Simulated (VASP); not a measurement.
A convergence study with VASP on KNbO₃ (space group no. 221 when undisturbed): one setting is varied, all else stays as given below, so the limit is that of these other settings. One atom is moved off its site, so that forces are finite.

```yaml
crystal:
  lattice:
    - [3.99990, 0.00000, 0.00000]
    - [0.00000, 3.99990, 0.00000]
    - [0.00000, 0.00000, 3.99990]
  atoms:
    - { symbol: K, position: [0.00000, 0.00000, 0.01250] }
    - { symbol: Nb, position: [0.50000, 0.50000, 0.50000] }
    - { symbol: O, position: [0.50000, 0.00000, 0.50000] }
    - { symbol: O, position: [0.00000, 0.50000, 0.50000] }
    - { symbol: O, position: [0.50000, 0.50000, 0.00000] }
```

Level of theory: PBEsol GGA, VASP's PBE PAW potentials (set 64) (plane waves; VASP). The tightest run used: 400 eV cut-off, 13×13×13 Γ-centred mesh, Fermi-Dirac smearing of 0.010 eV, potentials K_sv Nb_sv O.

Gaps are read on the run's mesh, which can miss a band edge.

Q: The settings run are 2×2×2 mesh; 3×3×3 mesh; 4×4×4 mesh; 5×5×5 mesh; 7×7×7 mesh; 8×8×8 mesh; 9×9×9 mesh; 10×10×10 mesh; 11×11×11 mesh; 12×12×12 mesh; 13×13×13 mesh. From which on does the stress (every component) stay within 0.2 GPa of the tightest run?

A: From 4×4×4 mesh on: it is off by 0.03 there and by no more than 0.2 in any finer run, while 3×3×3 mesh is off by 0.30.
| setting | E (eV/atom) | pressure (GPa) | gap on the mesh (eV) | irreducible k-points | difference judged (GPa) |
|---|---|---|---|---|---|
| 2×2×2 mesh | -7.9347 | -4.87 | 1.084 | 6 | 1.95 |
| 3×3×3 mesh | -8.1164 | -6.51 | 1.701 | 6 | 0.30 |
| 4×4×4 mesh | -8.1406 | -6.84 | 1.464 | 18 | 0.03 |
| 5×5×5 mesh | -8.1459 | -6.84 | 1.605 | 18 | 0.03 |
| 7×7×7 mesh | -8.1475 | -6.82 | 1.553 | 40 | 0.01 |
| 8×8×8 mesh | -8.1475 | -6.82 | 1.488 | 75 | 0.01 |
| 9×9×9 mesh | -8.1476 | -6.81 | 1.530 | 75 | 0.00 |
| 10×10×10 mesh | -8.1476 | -6.81 | 1.488 | 126 | 0.00 |
| 11×11×11 mesh | -8.1476 | -6.81 | 1.518 | 126 | 0.00 |
| 12×12×12 mesh | -8.1476 | -6.81 | 1.488 | 196 | 0.00 |
| 13×13×13 mesh | -8.1477 | -6.81 | 1.510 | 196 | 0.00 |

Left out are rungs that failed or repeat a setting and relaxations that didn't move; long series are thinned to 24 rows.

The structure is a typed KNbO3 crystal (space group no. 221). The cell was not relaxed at this level, it is distorted from the ideal structure.
